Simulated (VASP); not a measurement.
# CoTePb2F6: single point with PBE

The system is CoTePb2F6.

```xyz
10
Lattice="-2.9781 2.9781 4.2104 2.9781 -2.9781 4.2104 2.9781 2.9781 -4.2104" Properties=species:S:1:pos:R:3 pbc="T T T"
Pb    2.9781    0.0000    2.1052
Pb    0.0000    2.9781    2.1052
Co    0.0000    0.0000    0.0000
Te    0.0000    0.0000    4.2104
F     1.5573    1.5573    0.0000
F     1.4209   -1.4209    4.2104
F     1.4209    1.4209    4.2104
F    -1.4209    1.4209    4.2104
F     0.0000    0.0000    2.1861
F     0.0000    0.0000    6.2348
```

The cell was built by a generator and needn't be a form met in nature.

```json
{
  "Program": "VASP 6.6.1",
  "Task": "single point",
  "Functional": "PBE",
  "Potentials or basis": "VASP PAW PBE potentials, release 64 (Pb_d, Co, Te, F)",
  "Cutoff": "520 eV",
  "k mesh": "8 × 8 × 8",
  "Occupations": "fermi-dirac, width 0.0572 eV",
  "Spin": "no spin polarisation",
  "Dipole correction": "no",
  "Further INCAR settings": "ALGO = Normal; EDIFF = 1e-06; NBANDS = 54"
}
```

- Pressure: 18.8 GPa
- Largest force: 2.729 eV/Å
- Band gap on the k mesh: none (metal or under the smearing width)

Forces on the atoms (eV/Å):
```
Pb   0.000  0.000  0.000
Pb   0.000  0.000  0.000
Co   0.000  0.000  0.000
Te   0.000  0.000  0.000
F   -1.930 -1.930  0.000
F    1.930 -1.930  0.000
F    1.930  1.930  0.000
F   -1.930  1.930  0.000
F    0.000  0.000 -2.559
F    0.000  0.000  2.559
```

Stress tensor (GPa, compression positive):
```
19.01  0.00  0.00
 0.00 19.01  0.00
 0.00  0.00 18.28
```

Levels at points of the mesh, in eV from the Fermi level:
```tsv
k point	band 39	band 40	band 41	band 42	band 43	band 44	band 45	band 46	band 47	band 48
(0.00, 0.00, 0.00)	-0.55	-0.55	0.10	0.11	1.21	1.21	1.21	1.41	1.50	1.50
(0.50, 0.00, 0.00)	-0.54	-0.54	-0.29	-0.29	-0.16	0.33	1.09	1.10	1.10	1.11
(0.50, 0.50, 0.00)	-0.52	-0.52	-0.52	-0.30	-0.29	0.12	0.45	1.60	2.06	2.06
(0.50, 0.50, 0.50)	-0.51	-0.51	-0.51	-0.29	-0.29	0.11	0.46	1.60	2.06	2.06
```

It took 24 min on 1 thread of AMD EPYC 7R13 Processor (Zen 3), with other jobs on the host, peak memory 0.57 GiB.

Caveat: so large a pressure means that the cell lies far from this level's equilibrium, or that cutoff or potentials fall short; an odd number of electrons without spin polarisation forces a metal; a magnetic or distorted state may lie lower; the run has no spin polarisation; semilocal functionals often make such compounds metallic where correlation or magnetic order opens a gap, which also shifts bond lengths. Spin polarisation is off, so any magnetic state and its effect on volume and gap are missing.
